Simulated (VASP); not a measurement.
Level of theory: PBE GGA with D3 dispersion (Becke-Johnson damping), VASP's PBE PAW potentials (set 64) (plane waves; VASP).

A VASP calculation is set up with these files.

INCAR:
```
LWAVE  =  .FALSE.
LORBIT  =  11
LREAL  =  .FALSE.
SIGMA  =  0.05
ISMEAR  =  0
ALGO  =  Normal
LCHARG  =  .FALSE.
NELM  =  100
NELMIN  =  4
LVHAR  =  .TRUE.
EDIFF  =  1E-6
SYSTEM  =  WSe2, 4 layers
IVDW  =  12   # D3, Becke-Johnson
SYMPREC  =  1E-4
ENCUT  =  400
GGA  =  PE
PREC  =  Normal
LMAXMIX  =  6   # l cut-off of mixed one-centre charges
LASPH  =  .TRUE.   # aspherical one-centre terms
```

### POSCAR
```
WSe2, 4 layers
1
    3.2830312337     0.0000000000     0.0000000000
   -1.6415156168     2.8431881241    -0.0000000000
    0.0000000000     0.0000000000    38.7120948741
W Se
4 8
Direct
  0.6666670000   0.3333330000   0.2494478944
  0.6666670000   0.3333330000   0.5835373035
  0.3333330000   0.6666670000   0.4164626965
  0.3333330000   0.6666670000   0.7505521056
  0.3333330000   0.6666670000   0.2929176472
  0.3333330000   0.6666670000   0.2059998856
  0.6666670000   0.3333330000   0.4599191415
  0.3333330000   0.6666670000   0.6269950444
  0.3333330000   0.6666670000   0.5400808585
  0.6666670000   0.3333330000   0.3730049556
  0.6666670000   0.3333330000   0.7940001144
  0.6666670000   0.3333330000   0.7070823528
```

KPOINTS:
```
Automatic mesh
0
Gamma
12 12 1
0 0 0
```

POTCAR, in this order: W Se (PBE.64 set). Program: vasp_std. Read from the step before: WAVECAR.

Question: What will the output report for the number of irreducible k-points (NKPTS), largest plane-wave count, number of space-group operations, FFT grid (NGX, NGY, NGZ)?

Answer: 
- number of irreducible k-points (NKPTS) = 19
- largest plane-wave count = 6631
- number of space-group operations = 12
- FFT grid (NGX, NGY, NGZ) = 16 × 16 × 192

The cell is a sheet with vacuum, built from WSe2 (2H layered).
